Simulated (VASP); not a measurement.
# In₄GeSb₂Te: restarted molecular dynamics, 2 variants

In₄GeSb₂Te, I-42m (no. 121), 16 atoms in the cell. PBE, molecular dynamics; PAW potentials Te, Sb, In, Ge (PBE set).

| Restart from | Temperature at the end (K) | The same without a restart (K) | Potential energy at the end (eV/atom) | The same without a restart (eV/atom) | Electronic steps in the first step after the restart | Time (s) |
|---|---|---|---|---|---|---|
| CONTCAR with velocities, WAVECAR read | 927.0 | 927.0 | -3.23445 | -3.23445 | 4 | 198 |
| CONTCAR with velocities, no WAVECAR | 927.0 | 927.0 | -3.23445 | -3.23445 | 16 | 201 |

Limits: 180 fs of 16 atoms are too short for converged averages.

## Input of the first row

INCAR.step1:
```
SYSTEM = In4GeSb2Te
ALGO = Normal
EDIFF = 1E-6
ENCUT = 200
GGA = PE
IBRION = 0
ISIF = 2
ISMEAR = 0
ISYM = 0
KPAR = 2
LASPH = .True.
LCHARG = .False.
LREAL = Auto
LWAVE = .True.
MDALGO = 4
NELM = 60
NELMIN = 4
NHC_NCHAINS = 3
NHC_PERIOD = 30
NSW = 30
POTIM = 3.0
PREC = Normal
RANDOM_SEED = 598454 0 0
SIGMA = 0.05
TEBEG = 1600
```

INCAR.step2, as INCAR.step1 but for:
```
- LWAVE = .True.
+ LWAVE = .False.
```

KPOINTS:
```
k-points
0
Monkhorst-Pack
  2 2 1
```

POSCAR.step1:
```
In4GeSb2Te
1.0
    6.5634490000      0.0000000000      0.0000000000
    0.0000000000      6.5634490000      0.0000000000
    0.0000000000      0.0000000000     13.1144800000
Te Sb In Ge
2 4 8 2
Direct
    0.0000000000      0.0000000000      0.0000000000
    0.5000000000      0.5000000000      0.5000000000
    0.0000000000      0.5000000000      0.2500000000
    0.5000000000      0.0000000000      0.2500000000
    0.5000000000      0.0000000000      0.7500000000
    0.0000000000      0.5000000000      0.7500000000
    0.2289185000      0.7710815000      0.3774095000
    0.2710815000      0.2710815000      0.1225905000
    0.7710815000      0.2289185000      0.3774095000
    0.7289185000      0.7289185000      0.1225905000
    0.7289185000      0.2710815000      0.8774095000
    0.7710815000      0.7710815000      0.6225905000
    0.2710815000      0.7289185000      0.8774095000
    0.2289185000      0.2289185000      0.6225905000
    0.5000000000      0.5000000000      0.0000000000
    0.0000000000      0.0000000000      0.5000000000
```

Commands (each step's output is kept before the next begins):
```
cat potpaw_PBE.64/Te/POTCAR potpaw_PBE.64/Sb/POTCAR potpaw_PBE.64/In/POTCAR potpaw_PBE.64/Ge/POTCAR > POTCAR
cp INCAR.step1 INCAR
cp POSCAR.step1 POSCAR
mpirun -np 2 vasp_std > vasp.out
cp CONTCAR POSCAR
cp INCAR.step2 INCAR
mpirun -np 2 vasp_std > vasp.out
```

Changes of the last row against the first:
```
(step 1)
- LWAVE = True
+ LWAVE = False
```

VASP 6.6.1 took 198 s on 2 cores (Intel Xeon 6975P-C (Granite Rapids)), a shared host.
